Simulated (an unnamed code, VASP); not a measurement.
# Ag (Ag wire along [110], 4 atoms a period): VASP beside the unnamed code

Wanted: the spread between two codes on one cell, functional and k mesh. The structure shown is the end of the unnamed-code relaxation below.

Main program and level: unnamed code; plane waves, with VASP 6.6.1 beside it; PBE.

## 1. The starting structure

The cell holds 4 atoms: 4 Ag. Cell: a = 8.875 Å, b = 11.202 Å, c = 2.785 Å, α = 90.0°, β = 90.0°, γ = 90.0°. Vacuum lies along a and b. The structure's axis is c.

## 2. The unnamed code: relaxation, PBE

The unnamed code runs on its default PAW (the set named soft_2) files.

This run makes the geometry at which the two programs are then compared.

The input, input.yaml:

```yaml
crystal:
  lattice:
    - [8.875, 0.0, 0.0]
    - [0.0, 11.202, 0.0]
    - [0.0, 0.0, 2.9344931419]
  atoms:
    - { symbol: Ag, position: [0.383098592, 0.696459535, 0.0] }
    - { symbol: Ag, position: [0.383098592, 0.434497998, 0.0] }
    - { symbol: Ag, position: [0.616901408, 0.303517229, 0.5] }
    - { symbol: Ag, position: [0.616901408, 0.565478766, 0.5] }
kpoints:
  mp_grid: { grid: [1, 1, 28] }
scf:
  occupations: { method: fermi_dirac, width: 0.05 }
hamiltonian:
  xc: pbe
relax:
  cell: { fix: [a, b, alpha, beta, gamma] }
  max_steps: 60
```

The run is started by

```
> dft run input.yaml --threads 8 --pin off --max-ram 16384MiB --backend cpu --events-out ev --progress --plain --runs-dir out
```

Numbers of over 12 decimals in the logs are rounded to 6 here.

The program printed:

```text
Engine: dft, aarch64-unknown-linux-gnu
Pseudopotentials: kind: paw
Pseudopotential: Ag, paw, valence charge 19, recommended cutoff 420 eV (normal), Ag.paw
Functional definition: PBE
  parameter kappa = 0.804
  parameter beta = 0.066725
  exchange = pbe_x(kappa = kappa, mu = beta*pi^2/3)
  correlation = pbe_c(beta = beta)
Crystal: 4 atoms, lattice volume = 291.741 Å³
Basis set: ecut = 420 eV, 5649 PW (Γ), exchange–correlation on 120×150×40 points (8 copies of the dense FFT grid, shifted against one another)
Bands: 46, of which v1, the nominal top of the filled ones, is band 38 counted from 1 (37 counted from 0)
Symmetry: 4 space group operations
Space group: P21/m (ITA 11), of the structure as read, at distance tolerance 6.6e-5 Å
k-points: 15 of 28
Non-local potential: Ag, projectors of the file, l = 0: 3, l = 1: 2, l = 2: 2, l = 3: 1
PAW form: soft (Blöchl's): semilocal exchange-correlation on the pseudo side does not see the compensation charge
PAW one-centre angular grid: Ag, 590 points (default); XC on 64 Gauss nodes
Initial density: superposition of atomic densities (neutral atoms: chi_scale 0, normalization atom), corrected by the library's trained network
Initial wavefunctions: pseudopotential atomic-orbital guess
Functional: x = pbe(κ = 0.804, μ = 0.219515), c = pbe(β = 0.066725)
SCF iter   1: F=—  HF=-30358.987532 eV  |F-HF|=—  |Δ(HF+E_count)|=         —  Δρ=1.59e-3  dr2=2.60e-2  ethr=1.77e-3  ⟨swp⟩=7.1  Hψ=2843  notcnv=0  defer=4
preconditioner: auto → LDOS  [metal: Δε(μ)=0.076 eV  Ē_g=7.157 eV  σ=0.050 eV  W_gap=0.34  n_scr=34 (ndim 8)  ℏωp=14.4 eV  f_vac=0.624  D(μ)=1.97/eV (n_scr^D=8)  β→1.0]
SCF iter   2: F=—  HF=-30358.987921 eV  |F-HF|=—  |Δ(HF+E_count)|=   3.89e-4  Δρ=1.57e-3  dr2=9.55e-3  ethr=3.42e-5  ⟨swp⟩=2.7  Hψ=1250  notcnv=0  defer=20
SCF iter   3: F=—  HF=-30358.986458 eV  |F-HF|=—  |Δ(HF+E_count)|=   1.46e-3  Δρ=7.97e-4  dr2=2.58e-3  ethr=1.26e-5  ⟨swp⟩=2.0  Hψ=1280  notcnv=0  defer=20
SCF iter   4: F=—  HF=-30358.985902 eV  |F-HF|=—  |Δ(HF+E_count)|=   5.56e-4  Δρ=1.85e-4  dr2=3.76e-4  ethr=3.39e-6  ⟨swp⟩=2.0  Hψ=1045  notcnv=0  defer=20
SCF iter   5: F=—  HF=-30358.985829 eV  |F-HF|=—  |Δ(HF+E_count)|=   7.32e-5  Δρ=7.69e-5  dr2=2.44e-5  ethr=4.95e-7  ⟨swp⟩=2.0  Hψ=1053  notcnv=0  defer=20
SCF iter   6: F=—  HF=-30358.985606 eV  |F-HF|=—  |Δ(HF+E_count)|=   2.22e-4  Δρ=1.63e-5  dr2=1.43e-6  ethr=3.21e-8  ⟨swp⟩=2.0  Hψ=1011  notcnv=0  defer=20
SCF iter   7: F=—  HF=-30358.985607 eV  |F-HF|=—  |Δ(HF+E_count)|=   8.98e-7  Δρ=8.26e-6  dr2=4.62e-7  ethr=1.88e-9  ⟨swp⟩=2.0  Hψ=1004  notcnv=0  defer=20
SCF iter   8: F=-30358.985607 eV  HF=-30358.985607 eV  |F-HF|=2.11e-8  |Δ(HF+E_count)|=   6.72e-9  Δρ=4.62e-6  dr2=7.95e-8  ethr=1.32e-10  ⟨swp⟩=3.0  Hψ=2705  notcnv=0
SCF 1 converged in 8 iterations: F = -30358.985607 eV  dr2 = 7.95e-8
  greatest PAW one-centre occupation: 1.000 electrons in one spin orbital (limit 2), on the Ag atom at site 3 (counted from 0), in its partial waves of l = 0
relax step   1: F+E_penalty+E_count = -30358.98560727 eV  Δ(F+E_penalty+E_count) = +0.000e0 eV  max|allowed force component| = 4.701e-1 eV/Å  Δτ_max = 0.0000 Å  P = -1.353 GPa  Ω = 291.741 Å³  fix = [a, b, alpha, beta, gamma]  reactions: a -0.588, b -1.144 GPa; gamma -0.450 GPa/rad  (8 SCF iters, dr2 threshold 1.00e-7 eV, accepted)
[...]
relax step   7: F+E_penalty+E_count = -30359.19321962 eV  Δ(F+E_penalty+E_count) = -2.487e-4 eV  max|allowed force component| = 2.214e-2 eV/Å  Δτ_max = 0.0652 Å  P = +0.049 GPa  Ω = 276.905 Å³  energy of the carried Pulay correction = +1.682e-3 eV  fix = [a, b, alpha, beta, gamma]  reactions: a +0.146, b +0.030 GPa; gamma -0.008 GPa/rad  (7 SCF iters, dr2 threshold 2.06e-8 eV, accepted)
[...]
relax step   8: F+E_penalty+E_count = -30359.19341912 eV  Δ(F+E_penalty+E_count) = -1.995e-4 eV  max|allowed force component| = 7.138e-3 eV/Å  Δτ_max = 0.0330 Å  P = +0.072 GPa  Ω = 276.841 Å³  energy of the carried Pulay correction = +1.690e-3 eV  fix = [a, b, alpha, beta, gamma]  reactions: a +0.175, b +0.042 GPa; gamma -0.002 GPa/rad  (7 SCF iters, dr2 threshold 3.06e-8 eV, accepted)
[...]
relax step   9: F+E_penalty+E_count = -30359.19346598 eV  Δ(F+E_penalty+E_count) = -4.687e-5 eV  max|allowed force component| = 2.325e-3 eV/Å  Δτ_max = 0.0267 Å  P = +0.075 GPa  Ω = 276.869 Å³  energy of the carried Pulay correction = +1.686e-3 eV  fix = [a, b, alpha, beta, gamma]  reactions: a +0.181, b +0.050 GPa; gamma -0.008 GPa/rad  (10 SCF iters, accepted)
[...]
relax step  10: F+E_penalty+E_count = -30359.19159969 eV  Δ(F+E_penalty+E_count) = +1.866e-3 eV  max|allowed force component| = 2.261e-3 eV/Å  Δτ_max = 0.0000 Å  P = +0.077 GPa  Ω = 276.869 Å³  fix = [a, b, alpha, beta, gamma]  reactions: a +0.182, b +0.051 GPa; gamma -0.007 GPa/rad  stress off target by 3.52e-3 GPa on what of the cell is left free  SCF on the basis re-selected at this cell (its energy is not comparable with the rows above)  (7 SCF iters)
basis re-selected at this cell: Δ(F+E_penalty+E_count) = +1.866e-3 eV, ΔP = +0.001 GPa vs the last step (what re-selecting the basis moved, of the pressure what is left beyond the Pulay correction that the steps carried, after the strain that the cell walked since its last selection, with what the two solves' SCF thresholds leave and, on support functions, any second-order correction that the steps lacked; it is no m [...]
SCF converged after 7 iterations
Free energy (F): -30359.191600 eV
Harris-Foulkes:  -30359.191600 eV  (|F-HF|=1.46e-11)
Internal energy: -30359.180272 eV  (E = F + TS)
E sigma→0 (E₀):  -30359.185936 eV
Entropy (-TS):   -0.011327 eV (-2.832 meV/atom)
Fermi energy:    1.231800 eV
--- Per-component energies (eV) ---
  E_band       = -2130.173063
  E_kinetic    = 2110.834840
  E_local      = -32614.383757  (includes V_loc(G=0)·N_el)
  E_nonlocal   = 323.534287
  E_hartree    = 15318.713848
  E_xc         = -734.916715
  E_vxc        = -932.917273  (∫ρ·V_xc dr)
  E_paw        = -15612.857594  (= ΣΔE_a)
  E_vpaw       = -1654.670271  (= ΣTr[D̂ρ^β])
  E_aug_tail   = 0.001227  (compensation charges beyond the density's cutoff)
  E_ewald      = 849.893590
  E_smearing   = -0.011327  (= −TS)
  E_closure    = 0.000000  (closes the sum)
  Σ components = -30359.191600   (vs F -30359.191600, Δ=0.00e0)
--- Forces (eV/Å), atoms counted from 1 ---
  atom   1  Ag     0.00163031    -0.00110772     0.00000000
  atom   2  Ag     0.00226139    -0.00033324     0.00000000
  atom   3  Ag    -0.00163031     0.00110772    -0.00000000
  atom   4  Ag    -0.00226139     0.00033324    -0.00000000
  max |Σ_I F_I| component: 1.63e-19 eV/Å
--- Stress (GPa, compression-positive) ---
        0.181683       0.007347       0.000000
        0.007347       0.051345       0.000000
        0.000000       0.000000      -0.003521
  P = ⅓ Tr σ = 0.0765 GPa (0.765 kbar)
--- Relaxed structure (9 steps of the walk, 9 accepted, 1 SCFs on fresh bases) ---
  F+E_penalty+E_count = -30359.19159969 eV   max|allowed force component| = 2.261e-3 eV/Å   (the final SCF, on the basis selected at the relaxed cell)
  cell:  # Å, volume = 276.8688 Å³
    - [8.875, 0, 0]
    - [0, 11.202, 0]
    - [0, 0, 2.784903]
  atoms:
    - { symbol: Ag, position: [0.369807, 0.673135, 4.462792528733009e-18] }
    - { symbol: Ag, position: [0.384172, 0.425746, -3.6037879588368505e-19] }
    - { symbol: Ag, position: [0.630193, 0.326841, 0.5] }
    - { symbol: Ag, position: [0.615828, 0.574230, 0.5] }
```

It took 13 s on 8 threads of Arm Neoverse V2, shared host.

Reading the cycles: dr2 is the Hartree energy of the density residual (eV), the measure of convergence; HF is the Harris–Foulkes estimate of the energy, which meets the free energy F at convergence.

## 3. VASP: single point, PBE

The same cell, functional, mesh and smearing now go to VASP, with its own data sets.

Lines of VASP's logs that name or quote its potential files are left out.

The input, INCAR:

```
SYSTEM = Ag
PREC = Accurate
ENCUT = 500
EDIFF = 1E-06
NELM = 120
ISMEAR = -1
SIGMA = 0.05
LREAL = .FALSE.
ALGO = Normal
GGA = PE
NBANDS = 28
LASPH = .TRUE.
LORBIT = 11
LWAVE = .FALSE.
LCHARG = .FALSE.
ISIF = 2
GGA_COMPAT = .FALSE.
KPAR = 2
```

The input, POSCAR:

```
Ag
1.0
    8.8750000000      0.0000000000      0.0000000000
    0.0000000000     11.2020000000      0.0000000000
    0.0000000000      0.0000000000      2.7849033458
Ag
4
Direct
    0.3698074835      0.6731470799      1.0000000000
    0.3841718737      0.4257580284      1.0000000000
    0.6301925165      0.3268529201      0.5000000000
    0.6158281263      0.5742419716      0.5000000000
```

The input, KPOINTS:

```
Automatic mesh
0
Gamma
1 1 28
0 0 0
```

PAW data sets: Ag (PBE family, release 64).

The run is started by

```
> mpirun -np 2 vasp_std
```

The program printed:

```text
[banner, memory and clock lines left out]
running    2 mpi-ranks, on    1 nodes
 distrk:  each k-point on    1 cores,    2 groups
 distr:  one band on    1 cores,    1 groups

 POSCAR found type information on POSCAR Ag
 POSCAR found :  1 types and       4 ions
 LDA part: xc-table for (Slater+PW92), standard interpolation
 POSCAR, INCAR and KPOINTS ok, starting setup
 FFT: planning ... GRIDC
 FFT: planning ... GRID_SOFT
 FFT: planning ... GRID
 WAVECAR not read
 entering main loop
       N       E                     dE             d eps       ncg     rms          rms(c)
DAV:   1     0.249681417736E+03    0.24968E+03   -0.17877E+04   840   0.123E+03
DAV:   2     0.418156906329E+01   -0.24550E+03   -0.23077E+03   996   0.247E+02
DAV:   3    -0.830404575662E+01   -0.12486E+02   -0.12162E+02   948   0.535E+01
DAV:   4    -0.846777325697E+01   -0.16373E+00   -0.16362E+00   928   0.673E+00
DAV:   5    -0.847079967232E+01   -0.30264E-02   -0.30263E-02  1000   0.929E-01    0.667E+00
DAV:   6    -0.792038169135E+01    0.55042E+00   -0.18361E+00   856   0.958E+00    0.433E+00
DAV:   7    -0.788088375996E+01    0.39498E-01   -0.11991E-01   864   0.177E+00    0.210E+00
DAV:   8    -0.787343600596E+01    0.74478E-02   -0.75661E-03   900   0.442E-01    0.176E-01
DAV:   9    -0.787273931105E+01    0.69669E-03   -0.88897E-04   900   0.195E-01    0.672E-02
DAV:  10    -0.787239643393E+01    0.34288E-03   -0.63479E-04   852   0.140E-01    0.579E-02
DAV:  11    -0.787255176365E+01   -0.15533E-03   -0.43561E-04   840   0.995E-02    0.244E-02
DAV:  12    -0.787293693249E+01   -0.38517E-03   -0.71992E-05   840   0.478E-02    0.141E-02
DAV:  13    -0.787318326902E+01   -0.24634E-03   -0.33278E-05   848   0.263E-02    0.542E-03
DAV:  14    -0.787321228101E+01   -0.29012E-04   -0.59088E-06   672   0.110E-02    0.363E-03
DAV:  15    -0.787322287926E+01   -0.10598E-04   -0.26849E-06   604   0.714E-03    0.146E-03
DAV:  16    -0.787322328489E+01   -0.40563E-06   -0.58288E-07   640   0.308E-03
   1 F= -.78732233E+01 E0= -.78674962E+01  d E =-.114541E-01
```

OUTCAR, selected parts (step 3):

```text
ion  position               nearest neighbor table
   1  0.370  0.673  0.000-   2 2.77   4 2.82   4 2.82
   2  0.384  0.426  0.000-   1 2.77   3 2.82   3 2.82   4 2.99   4 2.99
   3  0.630  0.327  0.500-   4 2.77   2 2.82   2 2.82
   4  0.616  0.574  0.500-   3 2.77   1 2.82   1 2.82   2 2.99   2 2.99

  LATTYP: Found a simple orthorhombic cell.
 ALAT       =     2.7849033458
 B/A-ratio  =     3.1868251418
 C/A-ratio  =     4.0224017171

 Subroutine GETGRP returns: Found  4 space group operations
 (whereof  2 operations were pure point group operations)

The static configuration has the point symmetry C_1h.
 The point group associated with its full space group is C_2h.

 Found     15 irreducible k-points:

   k-points           NKPTS =     15   k-points in BZ     NKDIM =     15   number of bands    NBANDS=     28

   dimension x,y,z NGX =    70 NGY =   84 NGZ =   20
   dimension x,y,z NGXF=   140 NGYF=  168 NGZF=   40

   ENCUT  =  500.0 eV  36.75 Ry    6.06 a.u.  16.18 20.42  5.08*2*pi/ulx,y,z

   NELECT =      44.0000    total number of electrons

 k-points in reciprocal lattice and weights: Automatic mesh
   0.00000000  0.00000000  0.00000000       0.036
   0.00000000  0.00000000  0.03571429       0.071
   0.00000000  0.00000000  0.07142857       0.071
   0.00000000  0.00000000  0.10714286       0.071
   0.00000000  0.00000000  0.14285714       0.071
   0.00000000  0.00000000  0.17857143       0.071
   0.00000000  0.00000000  0.21428571       0.071
   0.00000000  0.00000000  0.25000000       0.071
   0.00000000  0.00000000  0.28571429       0.071
[...]
0.00000000  0.00000000  0.46428571       0.071
   0.00000000  0.00000000  0.50000000       0.036

 average (electrostatic) potential at core
       1 -79.7799       2 -79.7825       3 -79.7799       4 -79.7825

 E-fermi :  -0.9720

 k-point     1 :       0.0000    0.0000    0.0000
  band No.  band energies     occupation
    ...
     19      -3.9511      2.00000
     20      -3.8215      2.00000
     21      -3.7749      2.00000
     22      -3.0875      2.00000
     23      -1.8405      2.00000
     24      -0.9147      0.48278
     25       0.3556      0.00000
     26       0.6800      0.00000
     27       1.2149      0.00000
     28       2.7904      0.00000

 k-point     2 :       0.0000    0.0000    0.0357
  band No.  band energies     occupation
    ...
     19      -3.9671      2.00000
     20      -3.8460      2.00000
     21      -3.7915      2.00000
     22      -3.0547      2.00000
     23      -1.8112      2.00000
     24      -0.8851      0.29941
     25       0.3981      0.00000
     26       0.7182      0.00000
     27       1.2582      0.00000
     28       2.8188      0.00000

 k-point     3 :       0.0000    0.0000    0.0714
  band No.  band energies     occupation
    ...
     19      -4.0125      2.00000
     20      -3.9074      2.00000
     21      -3.8367      2.00000
     22      -2.9648      2.00000
     23      -1.7256      2.00000
     24      -0.7983      0.06011
     25       0.5224      0.00000
     26       0.8307      0.00000
     27       1.3851      0.00000
     28       2.9032      0.00000

  Total        0.2748922      0.0472390     -0.0526077      0.0199553      0.0000000      0.0000000
  in kB        1.5907392      0.2733616     -0.3044291      0.1154767      0.0000000      0.0000000
  external PRESSURE =       0.5198906 kB  Pullay stress =       0.0000000 kB

  energy-cutoff  :      500.00
  volume of cell :      276.87
      direct lattice vectors                 reciprocal lattice vectors
     8.875000000  0.000000000  0.000000000     0.112676056  0.000000000  0.000000000
     0.000000000 11.202000000  0.000000000     0.000000000  0.089269773  0.000000000
     0.000000000  0.000000000  2.784903346     0.000000000  0.000000000  0.359078889

 POSITION                                       TOTAL-FORCE (eV/Angst)
 -----------------------------------------------------------------------------------
      3.28204      7.54059      0.00000         0.006160     -0.006701      0.000000
      3.40953      4.76934      0.00000         0.008691      0.002671      0.000000
      5.59296      3.66141      1.39245        -0.006160      0.006701      0.000000
      5.46547      6.43266      1.39245        -0.008691     -0.002671      0.000000
 -----------------------------------------------------------------------------------
    total drift:                                0.000000      0.000000      0.000000

  FREE ENERGIE OF THE ION-ELECTRON SYSTEM (eV)
  ---------------------------------------------------
  free  energy   TOTEN  =        -7.8732232849 eV

  energy  without entropy=       -7.8617692098  energy(sigma->0) =       -7.86749625

 total charge
# of ion       s       p       d       tot
------------------------------------------
    1        0.439   0.144   9.223   9.807
    2        0.420   0.186   9.210   9.816
    3        0.439   0.144   9.223   9.807
    4        0.420   0.186   9.210   9.816
--------------------------------------------------
tot          1.720   0.660  36.868  39.248

[... 3 further parts left out ...]
```

## 4. Comparison

Known differences besides the potentials themselves: the data sets hold 76 valence electrons in the unnamed code (on its default PAW (the set named soft_2) files) and 44 in VASP; the cutoff is 420 eV in the unnamed code and 500 eV in VASP; the unnamed code's pressure holds a Pulay correction, VASP's none. Total energies have different zeros and are not compared.

The two programs side by side:

| quantity | unnamed code | VASP | difference |
| --- | --- | --- | --- |
| pressure (GPa) | 0.08 | 0.05 | +0.02 |

The largest component of a force difference here is 6 meV/Å.

## 5. Results

- difference in pressure (single point, PBE): 0.025 GPa

What this shows: The difference in pressure is 0.025 GPa (single point, PBE), within the 1 GPa picked in this series as the mark of a large difference. The data sets hold unlike numbers of valence electrons (76 in the unnamed code and 44 in VASP), so part of the differences may come from the potentials. How closely two codes agree says nothing of how well the functional describes the real material.

[Lines on the potential files, build, host, timing and source positions are cut from VASP's logs without a mark.]

[Logs are printed without paths, hosts, clocks, repeated set-up lines and the standing remarks that a program may print on its own settings, such as how far it seeks lower states.]

[Hosts, paths, dates, database ids (printed as entryN), source tags and the programs' standing remarks are cut or masked in the printed files.]

[VASP runs that did not converge can be left out without a line of their own.]
